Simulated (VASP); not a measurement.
# Si (a cell with a defect) in VASP: single point with LDA

Aim: the single point of Si (a cell with a defect) with LDA.

All numbers are computed with VASP 6.6.1; they aren't measurements. Logs are shortened: lines on timing, memory, paths and dates and some standing lists are left out, and cuts for length are marked.

### Step 1. The crystal as given

The cell holds a defect, 17 atoms: a = 7.679 Å, b = 7.679 Å, c = 7.679 Å, α = 60.00°, β = 60.00°, γ = 60.00°.

The cell was built by a generator and needn't be a form met in nature.

### Step 2. Single point, LDA

Contents of INCAR:

```
ALGO = Normal
EDIFF = 1E-6
ENCUT = 520
GGA = CA
ISIF = 2
ISMEAR = -1
LASPH = True
LCHARG = False
LREAL = Auto
LWAVE = False
NBANDS = 48
NELM = 80
PREC = Accurate
SIGMA = 0.02
```

Contents of KPOINTS:

```
k-points
0
Gamma
  2 2 2
```

Contents of POSCAR:

```
Si
1.0
    0.0000000000      5.4300000000      5.4300000000
    5.4300000000      0.0000000000      5.4300000000
    5.4300000000      5.4300000000      0.0000000000
Si
17
Direct
   -0.0001222481      0.0006594976      0.0011203703
    0.1244671614      0.1251538489      0.1255944370
   -0.0001250140      0.0007024463      0.4991527626
    0.1212973381      0.1221340948      0.6287100605
   -0.0001194875      0.4987118143      0.0011468494
    0.1212785150      0.6282463040      0.1226287437
   -0.0065167713      0.5021659043      0.5026356192
    0.1212886140      0.6282933735      0.6287383661
    0.4980264915      0.0006402512      0.0010995711
    0.6274682549      0.1220967088      0.1226092506
    0.5013114120     -0.0056322744      0.5026028010
    0.6274654726      0.1221443974      0.6286908188
    0.5012630909      0.5020756401     -0.0049959199
    0.6274685348      0.6282306127      0.1226292269
    0.5013139438      0.5021728593      0.5026351407
    0.6242981514      0.6251822414      0.6258300640
    0.3742832006      0.3751803497      0.3758595281
```

Potentials or basis: VASP PAW LDA potentials, release 64 (Si).

Launch:

```
$ cat potpaw_LDA.64/Si/POTCAR > POTCAR
$ mpirun -np 1 vasp_std > vasp.out
```

OUTCAR:

```text
EDIFF = 1E-6
   ENCUT = 520
   GGA = CA
   ISIF = 2
   ISMEAR = -1
   LASPH = True
   LREAL = Auto
   NELM = 80
   PREC = Accurate

 ion  position               nearest neighbor table
   1  1.000  0.001  0.001-  10 2.34   4 2.34   6 2.34   2 2.34
   2  0.124  0.125  0.126-   1 2.34   5 2.34   3 2.34   9 2.34
   3  1.000  0.001  0.499-  12 2.34   8 2.34   4 2.34   2 2.34
   4  0.121  0.122  0.629-   1 2.34   3 2.34  11 2.38   7 2.38  17 2.75
   5  1.000  0.499  0.001-   8 2.34  14 2.34   6 2.34   2 2.34
   6  0.121  0.628  0.123-   1 2.34   5 2.34  13 2.38   7 2.38  17 2.75
   7  0.993  0.502  0.503-  16 2.31   6 2.38   4 2.38   8 2.38  17 2.39
   8  0.121  0.628  0.629-   5 2.34   3 2.34  15 2.38   7 2.38  17 2.75
   9  0.498  0.001  0.001-  10 2.34  12 2.34  14 2.34   2 2.34
  10  0.627  0.122  0.123-   9 2.34   1 2.34  13 2.38  11 2.38  17 2.75
  11  0.501  0.994  0.503-  16 2.31  10 2.38   4 2.38  12 2.38  17 2.39
  12  0.627  0.122  0.629-   9 2.34   3 2.34  11 2.38  15 2.38  17 2.75
  13  0.501  0.502  0.995-  16 2.31  10 2.38   6 2.38  14 2.38  17 2.39
  14  0.627  0.628  0.123-   9 2.34   5 2.34  13 2.38  15 2.38  17 2.75
  15  0.501  0.502  0.503-  16 2.31  14 2.38   8 2.38  12 2.38  17 2.39
  16  0.624  0.625  0.626-  13 2.31   7 2.31  11 2.31  15 2.31
  17  0.374  0.375  0.376-  15 2.39   7 2.39  11 2.39  13 2.39   8 2.75  12 2.75   4 2.75   6 2.75
                            14 2.75  10 2.75

  LATTYP: Found a face centered cubic cell.
 ALAT       =    10.8600000000

  Lattice vectors:

 A1 = (   0.0000000000,   5.4300000000,   5.4300000000)
 A2 = (   5.4300000000,   0.0000000000,   5.4300000000)
 A3 = (   5.4300000000,   5.4300000000,   0.0000000000)

Analysis of symmetry for initial positions (statically):
=====================================================================
 Subroutine PRICEL returns:
 Original cell was already a primitive cell.

 Routine SETGRP: Setting up the symmetry group for a
 face centered cubic supercell.

 Subroutine GETGRP returns: Found  1 space group operations
 (whereof  1 operations were pure point group operations)
 out of a pool of 48 trial point group operations.

The static configuration has the point symmetry C_1 .

Analysis of symmetry for dynamics (positions and initial velocities):
=====================================================================
 Subroutine PRICEL returns:
 Original cell was already a primitive cell.

 Routine SETGRP: Setting up the symmetry group for a
 face centered cubic supercell.

 Subroutine GETGRP returns: Found  1 space group operations
[... 123 lines left out ...]
   ISYM   =      2    0-nonsym 1-usesym 2-fastsym
   POTIM  = 0.5000    time-step for ionic-motion
   TEBEG  =    0.0;   TEEND  =   0.0 temperature during run
   PSTRESS=    0.0 pullay stress
   NELECT =      68.0000    total number of electrons
   NUPDOWN=      -1.0000    fix difference up-down
   EMIN   =  10.00;   EMAX   =-10.00  energy-range for DOS
   EFERMI =   0.00;   METHOD = LEGACY
   ISMEAR =    -1;   SIGMA  =   0.02  broadening in eV -4-tet -1-fermi 0-gaus
   EFERMI_NEDOS =   21; number of points for ismear=-14 and -15
   IALGO  =     38    algorithm
   IMIX   =      4    mixing-type and parameters
     AMIX     =   0.40;   BMIX     =  1.00
     AMIX_MAG =   1.60;   BMIX_MAG =  1.00
  volume/ion in A,a.u.               =      18.84       127.11
  Fermi-wavevector in a.u.,A,eV,Ry     =   0.976715  1.845724 12.979587  0.953973
  Thomas-Fermi vector in A             =   2.107356
   LORBIT       =      0    0 simple, 1 ext, 2 COOP (PROOUT), +10 PAW based schemes
   GGA     = CA    functional components
   LHFCALC =     F    Hartree Fock is set to
   AEXX    =    0.0000 exact exchange contribution
   IVDW    =     0    specifies the selected vdW correction
   LEPSILON=     F    determine dielectric tensor
   LRPA    =     F    only Hartree local field effects (RPA)
 non-spin polarized calculation
  energy-cutoff  :      520.00
  volume of cell :      320.21
 maximum number of plane-waves:      8646
 NGX is ok and might be reduce to    60
   NGX = 29   NGY = 29   NGZ = 29

 number of electron      68.0000001 magnetization

 Free energy of the ion-electron system (eV)
  ---------------------------------------------------
  ext. energy  EPLUGINS =         0.00000000
  ---------------------------------------------------
  free energy    TOTEN  =       -97.55844549 eV

  energy without entropy =      -97.54725273  energy(sigma->0) =      -97.55284911

 E-fermi :   6.7903     XC(G=0):  -9.8492

 val. band max:        6.5677649087   @ k =   0.0000   0.0000   0.0000
 cond. band min:       6.8073182359   @ k =   0.0000   0.5000   0.5000
 fundamental gap:      0.2395533272
 Fermi energy:         6.7902808648

 k-point     1 :       0.0000    0.0000    0.0000
  band No.  band energies     occupation
      1      -6.3638      2.00000
      2      -3.8199      2.00000
      3      -3.6715      2.00000
      4      -3.6714      2.00000
      5      -3.6711      2.00000
      6      -2.8433      2.00000
[... 381 lines left out ...]
     45      10.0179      0.00000
     46      10.0186      0.00000
 [bands above 46 left out]

------------------------ aborting loop because EDIFF is reached ----------------------------------------

  FORCE on cell =-STRESS in cart. coord.  units (eV):
  Direction    XX          YY          ZZ          XY          YZ          ZX
  --------------------------------------------------------------------------------------
  -------------------------------------------------------------------------------------
  Total        3.4888003      3.4969941      3.4934748     -0.0015713     -0.0013653      0.0007142
  in kB       17.4565012     17.4974996     17.4798905     -0.0078620     -0.0068315      0.0035735
  external PRESSURE =      17.4779638 kB  Pullay stress =       0.0000000 kB

 VOLUME and BASIS-vectors are now :
 -----------------------------------------------------------------------------
  energy-cutoff  :      520.00
  volume of cell :      320.21
      direct lattice vectors                 reciprocal lattice vectors
     0.000000000  5.430000000  5.430000000    -0.092081031  0.092081031  0.092081031
     5.430000000  0.000000000  5.430000000     0.092081031 -0.092081031  0.092081031
     5.430000000  5.430000000  0.000000000     0.092081031  0.092081031 -0.092081031

 POSITION                                       TOTAL-FORCE (eV/Angst)
 -----------------------------------------------------------------------------------
      0.00966      5.43542      5.43292         0.002626      0.001801      0.000860
      1.36156      1.35783      1.35544        -0.001990     -0.000433      0.001190
      2.71421      8.13972      5.43314        -0.001116     -0.000353      0.000696
      4.07708      4.07254      1.32183         0.000949     -0.000311      0.001830
      2.71423      5.43558      8.13736        -0.000223      0.001997     -0.001502
      4.07725      1.32442      4.06992         0.001259      0.001807      0.000004
[... 9 lines left out ...]
      6.79300      6.78820      6.78468        -0.003819     -0.000876      0.002204
      4.07815      4.07328      4.06959        -0.004253     -0.001229      0.002496
 -----------------------------------------------------------------------------------
    total drift:                               -0.013644     -0.000962      0.005028

  FREE ENERGIE OF THE ION-ELECTRON SYSTEM (eV)
  ---------------------------------------------------
  free  energy   TOTEN  =       -97.5584454925 eV

  energy  without entropy=      -97.5472527344  energy(sigma->0) =      -97.55284911
```

stdout:

```text
POSCAR found type information on POSCAR Si
 POSCAR found :  1 types and      17 ions
 scaLAPACK will be used
 LDA part: xc-table for (Slater(with rela. corr.)+CA(PZ))
 , standard interpolation
 POSCAR, INCAR and KPOINTS ok, starting setup
 FFT: planning ... GRIDC
 FFT: planning ... GRID_SOFT
 FFT: planning ... GRID
 WAVECAR not read
 entering main loop
```

Run time: 3.3 min. Hardware: 1 thread of Intel Xeon Platinum 8259CL at 2.50GHz (Skylake/Cascade Lake), shared host; peak memory 0.38 GiB.

What came out:

```
Free energy            : -97.5584 eV
Pressure               : 1.7 GPa
Largest force          : 0.010 eV/Å
Band gap on the k mesh : none (metal or under the smearing width)
```

Forces on the atoms (eV/Å):
```
Si   0.003  0.002  0.001
Si  -0.002  0.000  0.001
Si  -0.001  0.000  0.001
Si   0.001  0.000  0.002
Si   0.000  0.002 -0.002
Si   0.001  0.002  0.000
Si   0.006 -0.005 -0.006
Si  -0.002  0.000 -0.001
Si   0.003 -0.002 -0.003
Si   0.002  0.000 -0.001
Si  -0.004  0.005 -0.004
Si   0.001 -0.002  0.000
Si  -0.004 -0.004  0.004
Si   0.001  0.000 -0.002
Si   0.005  0.005  0.005
Si  -0.004 -0.001  0.002
Si  -0.004 -0.001  0.002
```

Levels at points of the mesh, in eV from the Fermi level:
| k point | band 30 | band 31 | band 32 | band 33 | band 34 | band 35 | band 36 | band 37 | band 38 | band 39 |
| --- | --- | --- | --- | --- | --- | --- | --- | --- | --- | --- |
| (0.00, 0.00, 0.00) | -1.68 | -0.76 | -0.76 | -0.76 | -0.22 | -0.22 | -0.22 | 0.06 | 0.06 | 0.41 |
| (0.50, 0.00, 0.00) | -1.51 | -1.51 | -1.36 | -1.36 | -0.34 | 0.54 | 0.54 | 0.88 | 0.88 | 1.27 |
| (0.00, 0.50, 0.00) | -1.51 | -1.51 | -1.36 | -1.36 | -0.34 | 0.54 | 0.54 | 0.88 | 0.88 | 1.26 |
| (0.00, 0.00, 0.50) | -1.51 | -1.51 | -1.36 | -1.36 | -0.34 | 0.54 | 0.54 | 0.88 | 0.88 | 1.26 |
| (0.50, 0.50, 0.50) | -1.51 | -1.51 | -1.36 | -1.36 | -0.34 | 0.54 | 0.54 | 0.88 | 0.88 | 1.27 |
| (0.50, 0.50, 0.00) | -1.95 | -1.95 | -1.81 | -0.97 | 0.02 | 0.72 | 1.03 | 1.03 | 1.14 | 1.91 |
| (0.00, 0.50, 0.50) | -1.95 | -1.95 | -1.81 | -0.97 | 0.02 | 0.72 | 1.03 | 1.03 | 1.14 | 1.91 |
| (0.50, 0.00, 0.50) | -1.95 | -1.95 | -1.81 | -0.97 | 0.02 | 0.72 | 1.03 | 1.03 | 1.14 | 1.91 |

Caveat: the k mesh is coarse (spacing up to 0.50 Å⁻¹), so the values aren't converged.
